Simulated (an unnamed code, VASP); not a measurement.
# TeWSe in two plane-wave programs

Wanted: the spread between two codes on one cell, functional and k mesh. The cell is taken from a series of runs on this material, whose earlier steps may have relaxed, scaled, displaced or heated it; both programs get it as it stands.

Calculated with the unnamed code; plane waves, with VASP 6.6.1 beside it; PBEsol.

**1. The structure**

The cell holds 3 atoms: 1 W, 1 Se and 1 Te. Its edges and angles: a = 3.381 Å, b = 3.407 Å, c = 30.400 Å, α = 90.0°, β = 90.0°, γ = 119.8°. Vacuum lies along c.

**2. The unnamed code: zone-centre phonons, PBEsol, pair 1**

The unnamed code runs on its PAW soft_1 files.

Second derivatives magnify differences that forces hide, and they need a tight electronic threshold.

input.yaml

```yaml
crystal:
  lattice:
    - [3.3813300381, 0.0, 0.0]
    - [-1.690665019, 2.9576008887, 0.0]
    - [0.0, 0.0, 30.4]
  atoms:
    - { symbol: W, position: [0.3338308419, 0.6676616838, 0.3305791662] }
    - { symbol: Se, position: [0.6664004009, 0.3328008018, 0.3836182945] }
    - { symbol: Te, position: [0.6664354239, 0.3328708478, 0.2693551708] }
  periodic: [true, true, false]
kpoints:
  mp_grid: { grid: [9, 9, 1] }
hamiltonian:
  xc: pbesol
  pseudopotentials: { kind: paw, paw: { folder: soft_1 }, xc_functional: pbe }
scf:
  occupations: { method: fixed }
output:
  eigenvalues: true
phonons:
  method: dfpt
```

The run is started by

```console
$ dft run input.yaml --threads 4 --pin off --max-ram 16384MiB --backend cpu --events-out ev --progress --plain --runs-dir out
```

Numbers of over 12 decimals in the logs are rounded to 6 here.

What it wrote:

```text
zone centre: on kpoints.mp_grid the ground state, and the responses unless they are solved on pairs of k-points, stand on 25 of the mesh's 81 k-points, reduced under 2 symmetry operations, with k and −k counted as one. Each operation leaves every solved displacement unchanged or reverses it
Engine: dft, aarch64-unknown-linux-gnu
Pseudopotentials: kind: paw
Pseudopotential: W, paw, valence charge 14, recommended cutoff 420 eV (normal), soft_1/W.paw
Pseudopotential: Se, paw, valence charge 16, recommended cutoff 420 eV (normal), soft_1/Se.paw
Pseudopotential: Te, paw, valence charge 16, recommended cutoff 420 eV (normal), soft_1/Te.paw
Functional definition: PBEsol
  exchange = pbesol_x
  correlation = pbesol_c
Crystal: 3 atoms, lattice volume = 304.019 Å³
Basis set: ecut = 420 eV, 5945 PW (Γ), exchange–correlation on 48×48×432 points (8 copies of the dense FFT grid, shifted against one another)
Bands: 28, of which v1, the nominal top of the filled ones, is band 23 counted from 1 (22 counted from 0)
Symmetry: 2 space group operations
k-points: 25 of 81 (time reversal used)
Non-local potential: W, projectors of the file, l = 0: 3, l = 1: 2, l = 2: 2, l = 3: 1
Non-local potential: Se, projectors of the file, l = 0: 2, l = 1: 2, l = 2: 3, l = 3: 1
Non-local potential: Te, projectors of the file, l = 0: 2, l = 1: 2, l = 2: 2, l = 3: 1
PAW form: soft (Blöchl's): semilocal exchange-correlation on the pseudo side does not see the compensation charge
PAW frozen core: W, regenerated for the run's functional, and the local potential with it (the file was generated under x = pbe(κ = 0.804, μ = 0.219515), c = pbe(β = 0.066725))
PAW frozen core: Se, regenerated for the run's functional, and the local potential with it (the file was generated under x = pbe(κ = 0.804, μ = 0.219515), c = pbe(β = 0.066725))
PAW frozen core: Te, regenerated for the run's functional, and the local potential with it (the file was generated under x = pbe(κ = 0.804, μ = 0.219515), c = pbe(β = 0.066725))
PAW one-centre angular grid: W, 590 points (default); XC on 64 Gauss nodes
PAW one-centre angular grid: Se, 590 points (default); XC on 64 Gauss nodes
PAW one-centre angular grid: Te, 590 points (default); XC on 64 Gauss nodes
Initial density: superposition of atomic densities (neutral atoms: chi_scale 0, normalization atom)
Initial wavefunctions: pseudopotential atomic-orbital guess
Functional: x = pbesol(κ = 0.804, μ = 0.123457), c = pbesol(β = 0.046)
SCF iter   1: F=—  HF=-22584.709988 eV  |F-HF|=—  |Δ(HF+E_count)|=         —  Δρ=1.48e-2  dr2=2.38e0  ethr=3.10e-3  ⟨swp⟩=7.5  Hψ=3518  notcnv=0  defer=72
preconditioner: auto → Resta (q_TF=auto, 1.992 Å⁻¹)  ε∞=2.1  [insulator: Δε(μ)=1.245 eV  Ē_g=8.429 eV  n_scr=18 (ndim 8)  ℏωp=9.0 eV  f_vac=0.750  ε∞_Penn≈2.1  vacuum switching on, ρ_ref=5.2e-3 e/Å³]
SCF iter   2: F=—  HF=-22584.654491 eV  |F-HF|=—  |Δ(HF+E_count)|=   5.55e-2  Δρ=1.32e-2  dr2=3.88e0  ethr=3.10e-3  ⟨swp⟩=5.3  Hψ=1620  notcnv=0  defer=65
SCF iter   3: F=—  HF=-22584.332441 eV  |F-HF|=—  |Δ(HF+E_count)|=   3.22e-1  Δρ=6.70e-3  dr2=4.82e-1  ethr=3.10e-3  ⟨swp⟩=4.3  Hψ=1337  notcnv=0  defer=70
SCF iter   4: F=—  HF=-22584.285855 eV  |F-HF|=—  |Δ(HF+E_count)|=   4.66e-2  Δρ=3.33e-3  dr2=9.93e-2  ethr=1.05e-3  ⟨swp⟩=3.2  Hψ=1135  notcnv=0  defer=72
SCF iter   5: F=—  HF=-22584.273104 eV  |F-HF|=—  |Δ(HF+E_count)|=   1.28e-2  Δρ=1.33e-3  dr2=4.28e-3  ethr=2.16e-4  ⟨swp⟩=3.3  Hψ=1178  notcnv=0  defer=75
SCF iter   6: F=—  HF=-22584.273260 eV  |F-HF|=—  |Δ(HF+E_count)|=   1.56e-4  Δρ=4.20e-4  dr2=7.79e-4  ethr=9.30e-6  ⟨swp⟩=4.4  Hψ=1626  notcnv=0  defer=75
SCF iter   7: F=—  HF=-22584.273335 eV  |F-HF|=—  |Δ(HF+E_count)|=   7.53e-5  Δρ=1.33e-4  dr2=6.15e-5  ethr=1.69e-6  ⟨swp⟩=3.1  Hψ=1081  notcnv=0  defer=75
SCF iter   8: F=—  HF=-22584.273351 eV  |F-HF|=—  |Δ(HF+E_count)|=   1.63e-5  Δρ=3.71e-5  dr2=5.46e-6  ethr=1.34e-7  ⟨swp⟩=3.8  Hψ=1506  notcnv=0  defer=75
SCF iter   9: F=—  HF=-22584.273357 eV  |F-HF|=—  |Δ(HF+E_count)|=   6.03e-6  Δρ=7.98e-6  dr2=2.64e-7  ethr=1.19e-8  ⟨swp⟩=3.6  Hψ=1389  notcnv=0  defer=75
SCF iter  10: F=—  HF=-22584.273350 eV  |F-HF|=—  |Δ(HF+E_count)|=   7.24e-6  Δρ=2.26e-6  dr2=2.83e-8  ethr=5.73e-10  ⟨swp⟩=3.0  Hψ=1462  notcnv=0  defer=74
SCF iter  11: F=—  HF=-22584.273350 eV  |F-HF|=—  |Δ(HF+E_count)|=   3.40e-8  Δρ=5.31e-7  dr2=1.70e-9  ethr=6.16e-11  ⟨swp⟩=3.1  Hψ=1448  notcnv=0  defer=72
SCF iter  12: F=—  HF=-22584.273350 eV  |F-HF|=—  |Δ(HF+E_count)|=   2.83e-9  Δρ=1.70e-7  dr2=4.88e-10  ethr=3.70e-12  ⟨swp⟩=3.8  Hψ=1523  notcnv=0  defer=72
SCF iter  13: F=—  HF=-22584.273350 eV  |F-HF|=—  |Δ(HF+E_count)|=   1.17e-9  Δρ=1.72e-7  dr2=3.69e-10  ethr=1.06e-12  ⟨swp⟩=3.7  Hψ=1422  notcnv=0  defer=71
SCF iter  14: F=-22584.273350 eV  HF=-22584.273350 eV  |F-HF|=1.20e-10  |Δ(HF+E_count)|=  6.55e-11  Δρ=5.66e-8  dr2=3.40e-11  ethr=1.00e-12  ⟨swp⟩=26.5  Hψ=7856  notcnv=0
SCF 1 converged in 14 iterations: F = -22584.273350 eV  dr2 = 3.40e-11
  greatest PAW one-centre occupation: 1.000 electrons in one spin orbital (limit 2), on the Se atom at site 1 (counted from 0), in its partial waves of l = 2
DFPT response loops at Γ: preconditioner auto → none (the input reference at scf.mixing.eps_inf says where Resta's filter doesn't serve); β = 0.50; Broyden in place of MSR1
SCF converged after 14 iterations
Free energy (F): -22584.273350 eV
Harris-Foulkes:  -22584.273350 eV  (|F-HF|=1.20e-10)
Internal energy: -22584.273350 eV  (E = F + TS)
E sigma→0 (E₀):  -22584.273350 eV
Fermi energy:    -5.010712 eV
--- Per-component energies (eV) ---
  E_band       = -1533.823284
  E_kinetic    = 707.134022
  E_local      = -116424.463878  (includes V_loc(G=0)·N_el)
  E_nonlocal   = -305.808273
  E_hartree    = 57832.396069
  E_xc         = -472.324442
  E_vxc        = -423.854973  (∫ρ·V_xc dr)
  E_paw        = -15132.217527  (= ΣΔE_a)
  E_vpaw       = -751.621236  (= ΣTr[D̂ρ^β])
  E_aug_tail   = -0.000123  (compensation charges beyond the density's cutoff)
  E_ewald      = 51209.405681
  E_core_change = 1.605121  (= ΣΔE_core)
  E_smearing   = -0.000000  (= −TS)
  E_closure    = 0.000000  (closes the sum)
  Σ components = -22584.273350   (vs F -22584.273350, Δ=0.00e0)
--- Band table (eV; the first three rows and the last of 25) ---
  k-point 0: bands = [... 19 lower, -7.1757, -5.8746, -5.7949, -5.2211, -2.0751 (-2.0751°), -2.0096 (-2.0096°), -1.2835, -1.1770, ... 1 higher]
  k-point 1: bands = [... 19 lower, -7.0777, -6.0783, -5.9933, -5.2572, -2.4920, -2.1522, -1.9623 (-1.9623°), -1.2959, ... 1 higher]
  k-point 2: bands = [... 19 lower, -7.0748, -6.5138, -6.1092, -5.6555, -3.1769, -2.3596, -2.3267, -1.0439, ... 1 higher]
  k-point 24: bands = [... 19 lower, -8.2375, -7.5930, -6.5103, -5.4965, -3.3844, -2.5452, -2.2575, -0.7937, ... 1 higher]
  ° read free of the cell's end (the report's vacuum.weakly_bound_levels)
--- Phonons (Γ-DFPT): 9 representative perturbations + reference, on 25 of 81 k-points (Σ response iterations 38) ---
  k mesh reduced under 2 symmetry operations, with k and −k counted as one. Each operation leaves every solved displacement unchanged or reverses it
  ASR residual: 1.056e-4 → 0.000e0 eV/Å²; symmetrization residual: 7.136e-5 eV/Å²
  ASR residual per site (eV/Å²): 1.06e-4 3.00e-5 8.12e-5
  Γ frequencies (cm⁻¹): 0.00 0.00 0.00 139.58 140.06 202.53 224.71 226.03 281.73
  non-analytic LO–TO correction: not included (Born effective charges unavailable; polar crystals: no LO–TO splitting at Γ)
```

Elapsed: 68 s, on 4 threads of Arm Neoverse V1, shared host; peak memory 1.2 GiB.

The column dr2 measures how far the density is from self-consistency, as an energy; F and HF (Harris–Foulkes) agree once it is small.

(Continued in part 2 of 3.)

[Lines on the potential files, build, host, timing and source positions are cut from VASP's logs without a mark.]

[Logs are printed without paths, hosts, clocks, repeated set-up lines and the standing remarks that a program may print on its own settings, such as how far it seeks lower states.]

[Hosts, paths, dates, database ids (printed as entryN), source tags and the programs' standing remarks are cut or masked in the printed files.]

[VASP runs that did not converge can be left out without a line of their own.]
